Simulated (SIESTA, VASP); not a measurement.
An input for SIESTA (LDA PW92, numerical atomic orbitals TZP, PseudoDojo LDA standard norm-conserving potentials (rewritten from UPF to PSML)):

```
# files in the folder: B.psml P.psml (PseudoDojo LDA standard)
SystemName  BP
SystemLabel bp

NumberOfAtoms                4
NumberOfSpecies              2
%block ChemicalSpeciesLabel
  1 5 B
  2 15 P
%endblock ChemicalSpeciesLabel
LatticeConstant              1.0 Ang
%block LatticeVectors
     3.188320000    0.000000000    0.000000000
    -1.594160000    2.761166000    0.000000000
     0.000000000    0.000000000    5.290070000
%endblock LatticeVectors
AtomicCoordinatesFormat      Ang
%block AtomicCoordinatesAndAtomicSpecies
     1.594161594    0.920387746    2.647203929  1
    -0.000001594    1.840778254    0.002168929  1
     1.594161594    0.920387746    4.626642321  2
    -0.000001594    1.840778254    1.981607321  2
%endblock AtomicCoordinatesAndAtomicSpecies

XC.functional                LDA
XC.authors                   PW92
PAO.BasisSize                TZP
PAO.EnergyShift              0.01 Ry
MeshCutoff                   400 Ry
%block kgrid.MonkhorstPack
    6   0   0  0.0
    0   6   0  0.0
    0   0   3  0.0
%endblock kgrid.MonkhorstPack
OccupationFunction           FD
ElectronicTemperature        10 K

MaxSCFIterations             150
SCF.Mixer.Method             Broyden
SCF.Mixer.Weight             0.2
SCF.Mixer.History            6
SCF.DM.Tolerance             1.0E-05
Diag.ParallelOverK           true
WriteForces                  true
Charge.Mulliken              end
```

### Question
Write the VASP files for the same calculation.

### Answer
One set of files that does it:

File KPOINTS:
```
Automatic mesh
0
gamma
  6 6 3
```

### INCAR
```
SYSTEM = BP
PREC = Accurate
ENCUT = 400
EDIFF = 1E-6
NELM = 100
ALGO = Normal
LREAL = .FALSE.
LASPH = .TRUE.
ISMEAR = 0
SIGMA = 0.01
LWAVE = .FALSE.
LCHARG = .FALSE.
ISIF = 2
```

**POSCAR**
```
BP
1.0
  3.1883200000   0.0000000000   0.0000000000
 -1.5941600000   2.7611660000   0.0000000000
  0.0000000000   0.0000000000   5.2900700000
B P
2 2
Cartesian
  1.5941615942   0.9203877463   2.6472039287
 -0.0000015942   1.8407782537   0.0021689287
  1.5941615942   0.9203877463   4.6266423213
 -0.0000015942   1.8407782537   1.9816073213
```

POTCAR, in this order: B P (LDA.64 set). Program: vasp_std.

The two runs describe the same crystal, functional and task. Each code takes its own potentials, basis and convergence tests.

SIESTA's Fermi-Dirac occupations at 10 K, which amount to fixed ones in this gapped crystal, are replaced in VASP by a narrow Gaussian smearing.

VASP's LDA is the Perdew-Zunger fit; the other code's may be Perdew-Wang, which differs slightly.

The structure comes from a computed database's BP entry (P6_3mc); how it stands against other phases isn't given here. The cell was not relaxed at this level, and it may have been scaled.
